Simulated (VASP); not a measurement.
# A VASP study of MnS (Alabandite) (AM05 + U): structure first, properties next, part 7 of 10

Aim: relax MnS (Alabandite), then compute properties on the relaxed cell. The start is a cell from a database of measured crystal structures.

VASP 6.6.1, plane waves and PAW; the level of theory is named at each step.

Still holding for the runs below: The magnetic order is the lowest of the few collinear ones that converged above; longer or canted patterns were not tried. The cell is doubled for it, so bands and modes from the zone boundary of the chemical cell fold onto Γ and the labels are those of the larger cell.

So far. Step 7 (Density, ELF and potential (AM05 + U)): In this run the pressure is 0.03 GPa, small enough to go on. Step 8 (Band structure (AM05 + U)): The path finds the gap of the mesh within 0.02 eV, so the mesh comes close to both band edges. The relaxed cell has a = 3.687, c = 8.995 Å (conventional setting).

### 9. Density of states (AM05 + U)

Level of this step: AM05, DFT+U (Mn d 5 eV), spin-polarised from an antiferromagnetic start; plane waves and PAW (Mn_pv, S) (VASP).

Here the states are counted by energy and projected on the atoms. The mesh is finer than in the run before.

File INCAR:

```
SYSTEM = MnS
PREC = Accurate
ENCUT = 400
EDIFF = 1E-06
NELM = 100
ISMEAR = -5
SIGMA = 0.05
LREAL = .FALSE.
ALGO = Normal
GGA = AM
NBANDS = 35
ISPIN = 2
MAGMOM = 4.547 -4.547 0 0
LDAU = .TRUE.
LDAUTYPE = 2
LDAUL = 2 -1
LDAUU = 5 0
LDAUJ = 0 0
LDAUPRINT = 1
LASPH = .TRUE.
LMAXMIX = 4
LORBIT = 11
LWAVE = .FALSE.
LCHARG = .FALSE.
KPAR = 4
NEDOS = 2001
```

File POSCAR:

```
MnS
1.0
    0.0000000000      2.6069412268      2.6069412268
    2.6069412268      0.0000000000      2.6069412268
    5.2002413406      5.2002413406      0.0136411129
Mn S
2 2
Direct
    0.0000000000      0.0000000000      0.0000000000
    0.0000000000      0.0000000000      0.5000000000
    0.5000000000      0.5000000000      0.2500000000
    0.5000000000      0.5000000000      0.7500000000
```

File KPOINTS:

```
Automatic mesh
0
Gamma
9 9 9
0 0 0
```

PAW data sets: Mn_pv and S (PBE family, release 64).

Launch:

```sh
> mpirun -np 4 vasp_std
```

The log of the run:

```text
[... set-up lines as in an earlier step ...]
 entering main loop
       N       E                     dE             d eps       ncg     rms          rms(c)
DAV:   1     0.346451259790E+03    0.34645E+03   -0.17403E+04 12692   0.973E+02
DAV:   2    -0.640744768702E+00   -0.34709E+03   -0.32848E+03 12443   0.312E+02
DAV:   3    -0.241166336202E+02   -0.23476E+02   -0.23097E+02 14165   0.907E+01
DAV:   4    -0.245388581252E+02   -0.42222E+00   -0.42131E+00 13119   0.123E+01
DAV:   5    -0.245458307424E+02   -0.69726E-02   -0.69717E-02 13992   0.170E+00    0.151E+01
DAV:   6    -0.249639812174E+02   -0.41815E+00   -0.80644E+00 12822   0.340E+01    0.166E+01
DAV:   7    -0.259455523703E+02   -0.98157E+00   -0.21779E+00 12794   0.905E+00    0.941E+00
DAV:   8    -0.259282198205E+02    0.17333E-01   -0.17222E-01 13846   0.284E+00    0.548E+00
DAV:   9    -0.259449030927E+02   -0.16683E-01   -0.26561E-02 13442   0.151E+00    0.539E-01
DAV:  10    -0.259453066761E+02   -0.40358E-03   -0.96841E-03 14412   0.878E-01    0.322E-01
DAV:  11    -0.259457003680E+02   -0.39369E-03   -0.76534E-04 12879   0.203E-01    0.207E-01
DAV:  12    -0.259458040509E+02   -0.10368E-03   -0.19690E-04 12988   0.103E-01    0.834E-02
DAV:  13    -0.259458835461E+02   -0.79495E-04   -0.23120E-05 13410   0.576E-02    0.265E-02
DAV:  14    -0.259458838690E+02   -0.32291E-06   -0.55299E-06 13162   0.124E-02
   1 F= -.25945884E+02 E0= -.25945884E+02  d E =0.000000E+00  mag=     0.0000
```

It took 2.1 min on 4 MPI ranks of AMD EPYC 7R43, shared host; peak memory 1.2 GiB; 8.4 min of CPU time.

From OUTCAR (step 9):

```text
   k-points           NKPTS =     85   k-points in BZ     NKDIM =     85   number of bands    NBANDS=     35

   NELECT =      38.0000    total number of electrons

atom =   1  type =  1  l = 2

 onsite density matrix

spin component  1

spin component  2

  0.0148 -0.0000  0.0008 -0.0000  0.0000
 -0.0000  0.0148  0.0004  0.0000 -0.0007
  0.0008  0.0004  0.0800  0.0004  0.0000
 -0.0000  0.0000  0.0004  0.0148  0.0007
  0.0000 -0.0007  0.0000  0.0007  0.0800

 occupancies and eigenvectors

  o =  0.0148  v =  0.0000  0.0000  0.0000  0.0000  0.0000 -0.8164 -0.4082  0.0145 -0.4082  0.0000      0.0000  0.0000  0.0000  0.0000  0.0000  0.0000  0.0000  0.0000  0.0000  0.0000
  o =  0.0148  v =  0.0000  0.0000  0.0000  0.0000  0.0000 -0.0000 -0.7070  0.0000  0.7070 -0.0145      0.0000  0.0000  0.0000  0.0000  0.0000  0.0000  0.0000  0.0000  0.0000  0.0000
  o =  0.0148  v =  0.0000  0.0000  0.0000  0.0000  0.0000  0.5774 -0.5774  0.0000 -0.5774 -0.0000      0.0000  0.0000  0.0000  0.0000  0.0000  0.0000  0.0000  0.0000  0.0000  0.0000
  o =  0.0801  v =  0.0000  0.0000  0.0000  0.0000  0.0000 -0.0000 -0.0103 -0.0000  0.0103  0.9999      0.0000  0.0000  0.0000  0.0000  0.0000  0.0000  0.0000  0.0000  0.0000  0.0000
  o =  0.0801  v =  0.0000  0.0000  0.0000  0.0000  0.0000 -0.0119 -0.0059 -0.9999 -0.0059 -0.0000      0.0000  0.0000  0.0000  0.0000  0.0000  0.0000  0.0000  0.0000  0.0000  0.0000
  o =  0.9353  v =  0.8156  0.4078  0.0461  0.4078 -0.0000  0.0000  0.0000  0.0000  0.0000  0.0000      0.0000  0.0000  0.0000  0.0000  0.0000  0.0000  0.0000  0.0000  0.0000  0.0000
  o =  0.9353  v = -0.0000  0.7064 -0.0000 -0.7064 -0.0461  0.0000  0.0000  0.0000  0.0000  0.0000      0.0000  0.0000  0.0000  0.0000  0.0000  0.0000  0.0000  0.0000  0.0000  0.0000
  o =  0.9355  v =  0.5774 -0.5774 -0.0000 -0.5774 -0.0000  0.0000  0.0000  0.0000  0.0000  0.0000      0.0000  0.0000  0.0000  0.0000  0.0000  0.0000  0.0000  0.0000  0.0000  0.0000
  o =  0.9566  v =  0.0000  0.0326 -0.0000 -0.0326  0.9989  0.0000  0.0000  0.0000  0.0000  0.0000      0.0000  0.0000  0.0000  0.0000  0.0000  0.0000  0.0000  0.0000  0.0000  0.0000
  o =  0.9566  v = -0.0377 -0.0188  0.9989 -0.0188  0.0000  0.0000  0.0000  0.0000  0.0000  0.0000      0.0000  0.0000  0.0000  0.0000  0.0000  0.0000  0.0000  0.0000  0.0000  0.0000

atom =   2  type =  1  l = 2

 onsite density matrix

spin component  1

  0.0148 -0.0000  0.0008 -0.0000  0.0000
 -0.0000  0.0148  0.0004  0.0000 -0.0007
  0.0008  0.0004  0.0800  0.0004 -0.0000
 -0.0000  0.0000  0.0004  0.0148  0.0007
  0.0000 -0.0007 -0.0000  0.0007  0.0800

spin component  2

 occupancies and eigenvectors

  o =  0.0148  v = -0.8164 -0.4075  0.0145 -0.4089  0.0000  0.0000  0.0000  0.0000  0.0000  0.0000      0.0000  0.0000  0.0000  0.0000  0.0000  0.0000  0.0000  0.0000  0.0000  0.0000
  o =  0.0148  v =  0.0008  0.7074 -0.0000 -0.7066  0.0145  0.0000  0.0000  0.0000  0.0000  0.0000      0.0000  0.0000  0.0000  0.0000  0.0000  0.0000  0.0000  0.0000  0.0000  0.0000
  o =  0.0148  v = -0.5774  0.5774 -0.0000  0.5774  0.0000  0.0000  0.0000  0.0000  0.0000  0.0000      0.0000  0.0000  0.0000  0.0000  0.0000  0.0000  0.0000  0.0000  0.0000  0.0000
  o =  0.0801  v = -0.0000  0.0103 -0.0000 -0.0103 -0.9999  0.0000  0.0000  0.0000  0.0000  0.0000      0.0000  0.0000  0.0000  0.0000  0.0000  0.0000  0.0000  0.0000  0.0000  0.0000
  o =  0.0801  v =  0.0119  0.0059  0.9999  0.0059 -0.0000  0.0000  0.0000  0.0000  0.0000  0.0000      0.0000  0.0000  0.0000  0.0000  0.0000  0.0000  0.0000  0.0000  0.0000  0.0000
  o =  0.9353  v =  0.0000  0.0000  0.0000  0.0000  0.0000  0.8156  0.4078  0.0461  0.4078  0.0000      0.0000  0.0000  0.0000  0.0000  0.0000  0.0000  0.0000  0.0000  0.0000  0.0000
  o =  0.9353  v =  0.0000  0.0000  0.0000  0.0000  0.0000  0.0000  0.7064  0.0000 -0.7064 -0.0461      0.0000  0.0000  0.0000  0.0000  0.0000  0.0000  0.0000  0.0000  0.0000  0.0000
  o =  0.9355  v =  0.0000  0.0000  0.0000  0.0000  0.0000 -0.5774  0.5774  0.0000  0.5774 -0.0000      0.0000  0.0000  0.0000  0.0000  0.0000  0.0000  0.0000  0.0000  0.0000  0.0000
  o =  0.9566  v =  0.0000  0.0000  0.0000  0.0000  0.0000 -0.0000 -0.0326  0.0000  0.0326 -0.9989      0.0000  0.0000  0.0000  0.0000  0.0000  0.0000  0.0000  0.0000  0.0000  0.0000
  o =  0.9566  v =  0.0000  0.0000  0.0000  0.0000  0.0000  0.0377  0.0188 -0.9989  0.0188 -0.0000      0.0000  0.0000  0.0000  0.0000  0.0000  0.0000  0.0000  0.0000  0.0000  0.0000

 E-fermi :   5.7366

 spin component 1
 k-point     1 :       0.0000    0.0000    0.0000
  band No.  band energies     occupation
    ...
     15       4.8975      1.00000
     16       4.8975      1.00000
     17       5.0542      1.00000
     18       5.0542      1.00000
     19       5.0915      1.00000
     20       8.8454      0.00000
     21       9.3451      0.00000
     22       9.3451      0.00000
     23       9.3971      0.00000
     24       9.6401      0.00000
    ...

 k-point     2 :       0.1111    0.0000   -0.0000
  band No.  band energies     occupation
    ...
     15       4.1798      1.00000
     16       4.3345      1.00000
     17       4.5148      1.00000
     18       5.2921      1.00000
     19       5.3160      1.00000
     20       9.1078      0.00000
     21       9.2662      0.00000
     22       9.4861      0.00000
     23       9.7811      0.00000
     24       9.9152      0.00000
    ...

  Total        0.0110140      0.0110140      0.0110140     -0.0190679      0.0190679      0.0190679
  in kB        0.2499833      0.2499833      0.2499833     -0.4327806      0.4327806      0.4327806
  external PRESSURE =       0.2499833 kB  Pullay stress =       0.0000000 kB

 POSITION                                       TOTAL-FORCE (eV/Angst)
 -----------------------------------------------------------------------------------
      0.00000      0.00000      0.00000         0.000000      0.000000      0.000000
      2.60012      2.60012      0.00682         0.000000      0.000000     -0.000000
      2.60353      2.60353      2.61035         0.000000      0.000000      0.000000
      5.20365      5.20365      2.61717        -0.000000     -0.000000     -0.000000
 -----------------------------------------------------------------------------------
    total drift:                                0.000000      0.000000     -0.000000

  FREE ENERGIE OF THE ION-ELECTRON SYSTEM (eV)
  ---------------------------------------------------
  free  energy   TOTEN  =       -25.9458838690 eV

  energy  without entropy=      -25.9458838690  energy(sigma->0) =      -25.94588387

[... 9 parts as in an earlier step ...]

[... 10 further parts left out ...]
```

Numbers from this step:

- irreducible k-points: 85
- free energy (TOTEN): -25.95 eV
- Fermi energy: 5.737 eV
- pressure: 0.02500 GPa
- valence top at k: 0, 0, 0.4444
- conduction bottom at k: 0.4444, 0.4444, 0
- least direct gap at k: 0.4444, 0, 0
- gap on the k-mesh: 2.452 eV
- least direct gap on the k-mesh: 3.006 eV

The density of states has structure finer than the step of the table below, so its rows give means over 0.5 eV, whole bins alone (the curve runs from -12.0 to 6.13 eV). Peaks (eV: height): total -11.84: 10.1, -5.04: 14.1, -4.40: 9.78, -3.87: 9.82; Mn d -5.04: 9.81, -4.40: 8.32, 4.43: 5.80, 4.64: 5.98; S p -3.87: 1.47, -2.27: 1.40, -1.42: 1.67, -0.78: 1.93; Mn s -5.46: 0.264, -3.87: 0.394, 3.15: 0.489, 3.58: 0.480; Mn p -2.27: 0.143, 4.64: 0.186, 4.86: 0.169, 5.60: 0.291.

States under -12.0 eV and over 6.1 eV are left out; both spin channels agree and are summed. Table of density of states by energy, zero at the valence-band top; means over each step; values in states/eV/cell:

| energy (eV) | total | Mn d | S p | Mn s | Mn p | S s |
| --- | --- | --- | --- | --- | --- | --- |
| -11.5 | 0.395 | 0.0131 | 3.8e-5 | 4.6e-4 | 0.00298 | 0.255 |
| -11.0 | 0 | 0 | 0 | 0 | 0 | 0 |
| -10.5 | 0 | 0 | 0 | 0 | 0 | 0 |
| -10.0 | 0 | 0 | 0 | 0 | 0 | 0 |
| -9.5 | 0 | 0 | 0 | 0 | 0 | 0 |
| -9.0 | 0 | 0 | 0 | 0 | 0 | 0 |
| -8.5 | 0 | 0 | 0 | 0 | 0 | 0 |
| -8.0 | 0 | 0 | 0 | 0 | 0 | 0 |
| -7.5 | 0 | 0 | 0 | 0 | 0 | 0 |
| -7.0 | 0 | 0 | 0 | 0 | 0 | 0 |
| -6.5 | 0 | 0 | 0 | 0 | 0 | 0 |
| -6.0 | 0.407 | 0.117 | 0.0791 | 0.0301 | 0.00170 | 0.00145 |
| -5.5 | 4.06 | 1.83 | 0.657 | 0.157 | 0.0313 | 0.0136 |
| -5.0 | 8.23 | 5.42 | 0.864 | 0.0585 | 0.0719 | 0.0354 |
| -4.5 | 7.13 | 5.43 | 0.440 | 0.0438 | 0.0426 | 0.0425 |
| -4.0 | 3.94 | 2.24 | 0.536 | 0.127 | 0.0470 | 0.0363 |
| -3.5 | 2.73 | 1.21 | 0.522 | 0.112 | 0.0441 | 0.0383 |
| -3.0 | 2.55 | 0.617 | 0.752 | 0.0748 | 0.0801 | 0.0363 |
| -2.5 | 3.12 | 0.464 | 1.14 | 0.0579 | 0.119 | 0.0297 |
| -2.0 | 2.42 | 0.314 | 0.971 | 0.0334 | 0.0858 | 0.0176 |
| -1.5 | 3.00 | 0.580 | 1.14 | 0.0435 | 0.0795 | 0.0303 |
| -1.0 | 3.72 | 0.832 | 1.47 | 0.0218 | 0.0765 | 0.0314 |
| -0.5 | 2.65 | 0.559 | 1.15 | 0.00651 | 0.0389 | 0.0155 |
| 0.0 | 0.0928 | 0.0164 | 0.0442 | 6.4e-5 | 0.00138 | 4.2e-5 |
| 0.5 | 0 | 0 | 0 | 0 | 0 | 0 |
| 1.0 | 0 | 0 | 0 | 0 | 0 | 0 |
| 1.5 | 0 | 0 | 0 | 0 | 0 | 0 |
| 2.0 | 0 | 0 | 0 | 0 | 0 | 0 |
| 2.5 | 0.397 | 0.158 | 0.00774 | 0.0445 | 0.00249 | 0.00471 |
| 3.0 | 3.24 | 1.54 | 0.0783 | 0.272 | 0.0315 | 0.0339 |
| 3.5 | 4.43 | 2.32 | 0.132 | 0.335 | 0.0585 | 0.0950 |
| 4.0 | 4.97 | 3.23 | 0.179 | 0.121 | 0.0904 | 0.0859 |
| 4.5 | 6.73 | 4.99 | 0.213 | 0.0978 | 0.133 | 0.0784 |
| 5.0 | 3.02 | 1.49 | 0.187 | 0.168 | 0.157 | 0.107 |
| 5.5 | 3.19 | 0.878 | 0.260 | 0.232 | 0.262 | 0.162 |

The gap on this mesh is 2.45 eV, over the 2.31 eV of the band run, since this mesh misses a band edge. In the top eV of the valence band the largest shares in the PAW spheres are S p 42 % and Mn d 22 %; in the lowest eV of the conduction band, Mn d 46 % and Mn s 9 %. The rest lies in smaller channels or between the spheres.

(Continued in part 8 of 10.)

[Lines on the potential files, build, host, timing and source positions are cut from VASP's logs without a mark.]

[Logs are printed without paths, hosts, clocks, repeated set-up lines and the standing remarks that a program may print on its own settings, such as how far it seeks lower states.]

[Hosts, paths, dates, database ids (printed as entryN), source tags and the programs' standing remarks are cut or masked in the printed files.]

[A measured line is paired with the nearest computed mode of its activity, which favours agreement.]

[In band tables of VASP the shares of atoms and orbitals are scaled to a sum of 1 inside the atoms' spheres.]
